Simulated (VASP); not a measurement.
A 63-atom supercell of PbTe (rock salt) holds Te vacancy in charge state -1. It is relaxed twice, with the total moment held at 1 and at 3 μB. All values below come from PBE GGA, VASP's PBE PAW potentials (set 64) (plane waves; VASP). Numerical set-up: PREC = Normal, LREAL = Auto, ISYM = 0, NELECT = 315.0, EDIFF = 1E-5, 400 eV cut-off, 1×1×1 Γ-centred mesh, Gaussian smearing of 0.050 eV, potentials Te Pb.

Spin–orbit coupling, which is strong in the Pb 6p levels, is left out, and the smearing leaves levels partly filled in both states, so the splitting holds for this set-up only. The cell is charged, with a uniform compensating background. The supercell is sampled at Γ alone, which is coarse: total energies, pressure and levels can be off, energies of defects by several tenths of an eV.

Question: Which spin state lies lower, and by how much?

Answer: The state with 1 μB lies lower, by 0.29 eV.

The cell is a supercell with a defect, built from PbTe (rock salt).
